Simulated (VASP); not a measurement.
# Na3Y (Pm-3m) in VASP: a series of runs

The runs below take Na3Y through single point, relaxation of cell and atoms, with PBEsol.

All numbers are computed with VASP 6.6.1; they aren't measurements. Logs are shortened: lines on timing, memory, paths and dates and some standing lists are left out, and cuts for length are marked.

**1. The cell of the first run**

The structure is cubic, space group Pm-3m (No. 221). The conventional cell has a = 5.109 Å, b = 5.109 Å, c = 5.109 Å, α = 90.00°, β = 90.00°, γ = 90.00°. Within 4.7 Å of Na (site symmetry 4/mmm) lie 8 Na at 3.61 Å and 4 Y at 3.61 Å. Y (site symmetry m-3m) has 12 Na at 3.61 Å within 4.7 Å.

**2. Single point, PBEsol**

INCAR

```
SYSTEM = Na3Y
ALGO = Normal
EDIFF = 1E-7
ENCUT = 520
GGA = PS
ISIF = 2
ISMEAR = 1
LASPH = .True.
LCHARG = .False.
LREAL = .False.
LWAVE = .False.
NBANDS = 24
NELM = 80
PREC = Accurate
SIGMA = 0.1
```

KPOINTS

```
k-points
0
Gamma
  4 4 4
  0 0 0
```

POSCAR

```
Na3Y
1.0
    5.1091705408      0.0000000000      0.0000000000
    0.0000000000      5.1091705408      0.0000000000
    0.0000000000      0.0000000000      5.1091705408
Na Y
3 1
Direct
    0.0000000000      0.0000000000      0.0000000000
    0.0000000000      0.5000000000      0.5000000000
    0.5000000000      0.0000000000      0.5000000000
    0.5000000000      0.5000000000      0.0000000000
```

Potentials or basis: VASP PAW PBE potentials, release 64 (Na_pv, Y_sv).

On the command line:

```console
$ cat potpaw_PBE.64/Na_pv/POTCAR potpaw_PBE.64/Y_sv/POTCAR > POTCAR
$ mpirun -np 1 vasp_std > vasp.out
```

OUTCAR:

```text
SYSTEM = Na3Y
   EDIFF = 1E-7
   ENCUT = 520
   GGA = PS
   ISIF = 2
   ISMEAR = 1
   LASPH = .True.
   LREAL = .False.
   NELM = 80
   PREC = Accurate

 ion  position               nearest neighbor table
   1  0.000  0.000  0.000-
   2  0.000  0.500  0.500-
   3  0.500  0.000  0.500-
   4  0.500  0.500  0.000-

  LATTYP: Found a simple cubic cell.
 ALAT       =     5.1091705408

  Lattice vectors:

 A1 = (   5.1091705408,   0.0000000000,   0.0000000000)
 A2 = (   0.0000000000,   5.1091705408,   0.0000000000)
 A3 = (   0.0000000000,   0.0000000000,   5.1091705408)

Analysis of symmetry for initial positions (statically):
=====================================================================
 Subroutine PRICEL returns:
 Original cell was already a primitive cell.

 Routine SETGRP: Setting up the symmetry group for a
 simple cubic supercell.

 Subroutine GETGRP returns: Found 48 space group operations
 (whereof 16 operations were pure point group operations)
 out of a pool of 48 trial point group operations.

The static configuration has the point symmetry D_4h.
 The point group associated with its full space group is O_h .

Analysis of symmetry for dynamics (positions and initial velocities):
=====================================================================
 Subroutine PRICEL returns:
 Original cell was already a primitive cell.

 Routine SETGRP: Setting up the symmetry group for a
 simple cubic supercell.

 Subroutine GETGRP returns: Found 48 space group operations
 (whereof 16 operations were pure point group operations)
 out of a pool of 48 trial point group operations.

The dynamic configuration has the point symmetry D_4h.
 The point group associated with its full space group is O_h .

 Subroutine INISYM returns: Found 48 space group operations
 (whereof 16 operations are pure point group operations),
 and found     1 'primitive' translations

----------------------------------------------------------------------------------------

                                     Primitive cell

  volume of cell :     133.3679

  direct lattice vectors                    reciprocal lattice vectors
     5.109170541  0.000000000  0.000000000     0.195726487  0.000000000  0.000000000
     0.000000000  5.109170541  0.000000000     0.000000000  0.195726487  0.000000000
     0.000000000  0.000000000  5.109170541     0.000000000  0.000000000  0.195726487

  length of vectors
     5.109170541  5.109170541  5.109170541     0.195726487  0.195726487  0.195726487

  position of ions in fractional coordinates (direct lattice)
     0.000000000  0.000000000  0.000000000
     0.000000000  0.500000000  0.500000000
     0.500000000  0.000000000  0.500000000
     0.500000000  0.500000000  0.000000000

  ion indices of the primitive-cell ions
   primitive index   ion index
                 1           1
                 2           2
                 3           3
                 4           4

----------------------------------------------------------------------------------------

 KPOINTS: k-points

Automatic generation of k-mesh.
 Grid dimensions read from file:
 generate k-points for:    4    4    4

 Generating k-lattice:

  Cartesian coordinates                     Fractional coordinates (reciprocal lattice)
     0.048931622  0.000000000  0.000000000     0.250000000  0.000000000  0.000000000
     0.000000000  0.048931622  0.000000000     0.000000000  0.250000000  0.000000000
     0.000000000  0.000000000  0.048931622     0.000000000  0.000000000  0.250000000

  Length of vectors
     0.048931622  0.048931622  0.048931622

  Shift w.r.t. Gamma in fractional coordinates (k-lattice)
     0.000000000  0.000000000  0.000000000

 Subroutine IBZKPT returns following result:
 ===========================================

 Found     10 irreducible k-points:

 Following reciprocal coordinates:
            Coordinates               Weight
  0.000000  0.000000  0.000000      1.000000
  0.250000  0.000000  0.000000      6.000000
  0.500000  0.000000  0.000000      3.000000
  0.250000  0.250000  0.000000     12.000000
  0.500000  0.250000  0.000000     12.000000
  0.500000  0.500000  0.000000      3.000000
  0.250000  0.250000  0.250000      8.000000
  0.500000  0.250000  0.250000     12.000000
  0.500000  0.500000  0.250000      6.000000
  0.500000  0.500000  0.500000      1.000000
   k-points           NKPTS =     10   k-points in BZ     NKDIM =     10   number of bands    NBANDS=     24
   number of dos      NEDOS =    301   number of ions     NIONS =      4
   total plane-waves  NPLWV =  64000
   dimension x,y,z NGX =    40 NGY =   40 NGZ =   40
   dimension x,y,z NGXF=    80 NGYF=   80 NGZF=   80
   ions per type =               3   1
   NGX,Y,Z   is equivalent  to a cutoff of  13.02, 13.02, 13.02 a.u.
   NGXF,Y,Z  is equivalent  to a cutoff of  26.03, 26.03, 26.03 a.u.
 SYSTEM =  Na3Y
   PREC   = accura    normal or accurate (medium, high low for compatibility)
   ISTART =      0    job   : 0-new  1-cont  2-samecut
   ICHARG =      2    charge: 1-file 2-atom 10-const
   ISPIN  =      1    spin polarized calculation?
   LNONCOLLINEAR =      F non collinear calculations
   LSORBIT =      F    spin-orbit coupling
   LASPH  =      T    aspherical Exc in radial PAW
   ENCUT  =  520.0 eV  38.22 Ry    6.18 a.u.   9.50  9.50  9.50*2*pi/ulx,y,z
   NELM   =     80;   NELMIN=  2; NELMDL= -5     # of ELM steps
   EDIFF  = 0.1E-06   stopping-criterion for ELM
   LREAL  =      F    real-space projection
   EDIFFG = 0.1E-05   stopping-criterion for IOM
   NSW    =      0    number of steps for IOM
   IBRION =     -1    ionic relax: 0-MD 1-quasi-New 2-CG
   NFREE  =      0    steps in history (QN), initial steepest desc. (CG)
   ISIF   =      2    stress and relaxation
   ISYM   =      2    0-nonsym 1-usesym 2-fastsym
   POTIM  = 0.5000    time-step for ionic-motion
   TEBEG  =    0.0;   TEEND  =   0.0 temperature during run
   PSTRESS=    0.0 pullay stress
   NELECT =      32.0000    total number of electrons
   NUPDOWN=      -1.0000    fix difference up-down
   EMIN   =  10.00;   EMAX   =-10.00  energy-range for DOS
   EFERMI =   0.00;   METHOD = LEGACY
   ISMEAR =     1;   SIGMA  =   0.10  broadening in eV -4-tet -1-fermi 0-gaus
   EFERMI_NEDOS =   21; number of points for ismear=-14 and -15
   IALGO  =     38    algorithm
   IMIX   =      4    mixing-type and parameters
     AMIX     =   0.40;   BMIX     =  1.00
     AMIX_MAG =   1.60;   BMIX_MAG =  1.00
  volume/ion in A,a.u.               =      33.34       225.00
  Fermi-wavevector in a.u.,A,eV,Ry     =   1.017281  1.922383 14.080144  1.034861
  Thomas-Fermi vector in A             =   2.150673
   LORBIT       =      0    0 simple, 1 ext, 2 COOP (PROOUT), +10 PAW based schemes
   GGA     = PS    functional components
   LHFCALC =     F    Hartree Fock is set to
   AEXX    =    0.0000 exact exchange contribution
   IVDW    =     0    specifies the selected vdW correction
   LEPSILON=     F    determine dielectric tensor
   LRPA    =     F    only Hartree local field effects (RPA)
 non-spin polarized calculation
 Methfessel and Paxton  Order N= 1 SIGMA  =   0.10
  energy-cutoff  :      520.00
  volume of cell :      133.37
 maximum number of plane-waves:      3695
 NGX is ok and might be reduce to    40
   NGX = 19   NGY = 19   NGZ = 19

 number of electron      32.0000011 magnetization

 Free energy of the ion-electron system (eV)
  ---------------------------------------------------
  ext. energy  EPLUGINS =         0.00000000
  ---------------------------------------------------
  free energy    TOTEN  =        -9.48964952 eV

  energy without entropy =       -9.48398023  energy(sigma->0) =       -9.48775976

 E-fermi :   1.0723     XC(G=0):  -7.5584

 val. band max:        1.0045916416   @ k =   0.2500   0.0000   0.0000
 cond. band min:       1.0732973231   @ k =   0.5000   0.2500   0.0000
 fundamental gap:      0.0687056815
 Fermi energy:         1.0722691384

 k-point     1 :       0.0000    0.0000    0.0000
  band No.  band energies     occupation
      1     -42.9581      2.00000
      2     -23.0448      2.00000
      3     -23.0448      2.00000
      4     -23.0448      2.00000
      5     -23.0027      2.00000
      6     -23.0027      2.00000
[... 16 lines left out ...]
     23       3.7105      0.00000
     24       7.1298      0.00000

 k-point     2 :       0.2500    0.0000    0.0000
  band No.  band energies     occupation
      1     -42.9580      2.00000
      2     -23.0376      2.00000
      3     -23.0376      2.00000
      4     -23.0341      2.00000
      5     -23.0075      2.00000
      6     -23.0075      2.00000
[... 16 lines left out ...]
     23       4.6903      0.00000
     24       6.5631      0.00000

 k-point     3 :       0.5000    0.0000    0.0000
  band No.  band energies     occupation
      1     -42.9579      2.00000
      2     -23.0249      2.00000
      3     -23.0249      2.00000
      4     -23.0179      2.00000
      5     -23.0179      2.00000
      6     -23.0178      2.00000
[... 16 lines left out ...]
     23       4.4271      0.00000
     24       6.0577      0.00000

 k-point     4 :       0.2500    0.2500    0.0000
  band No.  band energies     occupation
      1     -42.9580      2.00000
      2     -23.0329      2.00000
      3     -23.0327      2.00000
      4     -23.0314      2.00000
      5     -23.0158      2.00000
      6     -23.0044      2.00000
[... 16 lines left out ...]
     23       4.8688      0.00000
     24       6.1560      0.00000

 k-point     5 :       0.5000    0.2500    0.0000
  band No.  band energies     occupation
      1     -42.9579      2.00000
      2     -23.0300      2.00000
      3     -23.0236      2.00000
      4     -23.0216      2.00000
      5     -23.0183      2.00000
      6     -23.0148      2.00000
[... 73 lines left out ...]
 k-point     8 :       0.5000    0.2500    0.2500
  band No.  band energies     occupation
      1     -42.9578      2.00000
      2     -23.0387      2.00000
      3     -23.0378      2.00000
      4     -23.0302      2.00000
      5     -23.0251      2.00000
      6     -23.0119      2.00000
[... 16 lines left out ...]
     23       3.6670      0.00000
     24       5.5388      0.00000

 k-point     9 :       0.5000    0.5000    0.2500
  band No.  band energies     occupation
      1     -42.9578      2.00000
      2     -23.0418      2.00000
      3     -23.0411      2.00000
      4     -23.0411      2.00000
      5     -23.0383      2.00000
      6     -23.0073      2.00000
[... 16 lines left out ...]
     23       4.0461      0.00000
     24       5.5114      0.00000

 k-point    10 :       0.5000    0.5000    0.5000
  band No.  band energies     occupation
      1     -42.9577      2.00000
      2     -23.0518      2.00000
      3     -23.0518      2.00000
      4     -23.0518      2.00000
      5     -23.0477      2.00000
      6     -23.0015      2.00000
[... 16 lines left out ...]
     23       2.8662     -0.00000
     24       5.4892      0.00000

------------------------ aborting loop because EDIFF is reached ----------------------------------------

  FORCE on cell =-STRESS in cart. coord.  units (eV):
  Direction    XX          YY          ZZ          XY          YZ          ZX
  --------------------------------------------------------------------------------------
  -------------------------------------------------------------------------------------
  Total       -0.0102701     -0.0102701     -0.0102701      0.0000000      0.0000000     -0.0000000
  in kB       -0.1233773     -0.1233773     -0.1233773      0.0000000      0.0000000     -0.0000000
  external PRESSURE =      -0.1233773 kB  Pullay stress =       0.0000000 kB

 VOLUME and BASIS-vectors are now :
 -----------------------------------------------------------------------------
  energy-cutoff  :      520.00
  volume of cell :      133.37
      direct lattice vectors                 reciprocal lattice vectors
     5.109170541  0.000000000  0.000000000     0.195726487  0.000000000  0.000000000
     0.000000000  5.109170541  0.000000000     0.000000000  0.195726487  0.000000000
     0.000000000  0.000000000  5.109170541     0.000000000  0.000000000  0.195726487

 POSITION                                       TOTAL-FORCE (eV/Angst)
 -----------------------------------------------------------------------------------
      0.00000      0.00000      0.00000         0.000000      0.000000      0.000000
      0.00000      2.55459      2.55459         0.000000      0.000000      0.000000
      2.55459      0.00000      2.55459         0.000000      0.000000      0.000000
      2.55459      2.55459      0.00000         0.000000      0.000000      0.000000
 -----------------------------------------------------------------------------------
    total drift:                               -0.000000     -0.000000     -0.000000

  FREE ENERGIE OF THE ION-ELECTRON SYSTEM (eV)
  ---------------------------------------------------
  free  energy   TOTEN  =        -9.4896495207 eV

  energy  without entropy=       -9.4839802339  energy(sigma->0) =       -9.48775976
```

Run time: 48 s. Hardware: 1 thread of Intel Xeon 6975P-C (Granite Rapids), shared host; peak memory 0.25 GiB.

What came out:

| Property | Result |
| --- | --- |
| Free energy | -9.4896 eV |
| Pressure | 0.0 GPa |
| Band gap on the k mesh | zero (bands 16 and 17 overlap by 0.68 eV) |

Caveat: the PAW data sets were made with another functional, which shifts forces and pressure a little.

**3. Single point, PBEsol**

INCAR

```
SYSTEM = Na3Y
ALGO = Normal ; EDIFF = 1E-6
ENCUT = 520 ; GGA = PS
ISIF = 2 ; ISMEAR = 1
LASPH = .TRUE. ; LCHARG = .FALSE.
LREAL = .FALSE. ; LWAVE = .FALSE.
NBANDS = 24 ; NELM = 100
PREC = Accurate ; SIGMA = 0.1
```

KPOINTS

```
k-points
0
G
  5 5 5
  0 0 0
```

POSCAR is that of step 2.

Potentials or basis: VASP PAW PBE potentials, release 64 (Na_pv, Y_sv).

On the command line:

```console
$ cat potpaw_PBE.64/Na_pv/POTCAR potpaw_PBE.64/Y_sv/POTCAR > POTCAR
$ mpirun -np 1 vasp_std > vasp.out
```

Wall time 48 s (1 thread of Intel Xeon 6975P-C (Granite Rapids), shared host); peak memory 0.25 GiB.

Results (log left out):

```
Free energy            : -9.4788 eV
Pressure               : 0.0 GPa
Band gap on the k mesh : zero (bands 16 and 17 overlap by 0.26 eV)
```

Levels at points of the mesh, in eV from the Fermi level:
```
           k point  band 14  band 15  band 16  band 17  band 18  band 19
(0.00, 0.00, 0.00)    -3.80    -0.14    -0.14     1.27     1.27     1.27
```

Caveat: the PAW data sets were made with another functional, which shifts forces and pressure a little.

**4. Relaxation of cell and atoms, PBEsol**

INCAR

```
  PREC = Accurate
  ENCUT = 600
  EDIFF = 1E-6
  ISMEAR = 1
  SIGMA = 0.1
  LREAL = F
  LASPH = T
  NELM = 100
  ALGO = Normal
  ISIF = 3
  LWAVE = F
  LCHARG = F
  GGA = PS
  IBRION = 2
  NSW = 60
  EDIFFG = -0.02
```

KPOINTS

```
Automatic mesh
0
Gamma
  5 5 5
```

POSCAR is that of step 3.

On the command line:

```console
$ cat potpaw_PBE.64/Na_pv/POTCAR potpaw_PBE.64/Y_sv/POTCAR > POTCAR
$ mpirun -np 1 vasp_std > vasp.out
```

Run time: 51 s. Hardware: 1 thread of Intel Xeon 6975P-C (Granite Rapids), shared host; peak memory 0.26 GiB.

The run converged. Its results:

| Quantity | Value |
| --- | --- |
| Free energy | -9.4791 eV |
| Pressure after relaxing | 0.0 GPa |
| Band gap on the k mesh | zero (bands 16 and 17 overlap by 0.26 eV) |

Final structure:
```cif
data_structure
_symmetry_space_group_name_H-M 'P 1'
_symmetry_Int_Tables_number 1
_cell_length_a 5.1092
_cell_length_b 5.1092
_cell_length_c 5.1092
_cell_angle_alpha 90.000
_cell_angle_beta 90.000
_cell_angle_gamma 90.000
_cell_volume 133.37
loop_
_atom_site_label
_atom_site_type_symbol
_atom_site_fract_x
_atom_site_fract_y
_atom_site_fract_z
_atom_site_occupancy
Na1 Na 0.00000 0.00000 0.00000 1
Na2 Na 0.00000 0.50000 0.50000 1
Na3 Na 0.50000 0.00000 0.50000 1
Y1 Y 0.50000 0.50000 0.00000 1
```

Levels at points of the mesh, in eV from the Fermi level:
```
           k point  band 13  band 14  band 15  band 16  band 17  band 18  band 19  band 20
(0.00, 0.00, 0.00)   -23.92    -3.80    -0.14    -0.14     1.27     1.27     1.27     1.93
```

Caveat: the relaxation stopped at its first step, so nothing moved; the PAW data sets were made with another functional, which shifts forces and pressure a little.

**5. Summary**

| task | cell | k mesh | cutoff (eV) | gap on the mesh (eV) | pressure (GPa) |
| --- | --- | --- | --- | --- | --- |
| single point | as given | 4 × 4 × 4 | 520 | none | 0.0 |
| single point | as given | 5 × 5 × 5 | 520 | none | 0.0 |
| relaxation of cell and atoms | relaxed | 5 × 5 × 5 | 600 | none | 0.0 |

Alike in all rows: level PBEsol; potentials or basis VASP PAW PBE potentials, release 64 (Na_pv, Y_sv); no spin polarisation; smearing methfessel-paxton 0.1 eV.

Caveats: the PAW data sets were made with another functional, which shifts forces and pressure a little; the relaxation stopped at its first step, so nothing moved (at least some runs).

Total energies depend on the potentials used, so only differences within one code and one set of settings carry meaning.

The gap in the log of VASP goes by the Fermi energy; the results here count the filled bands.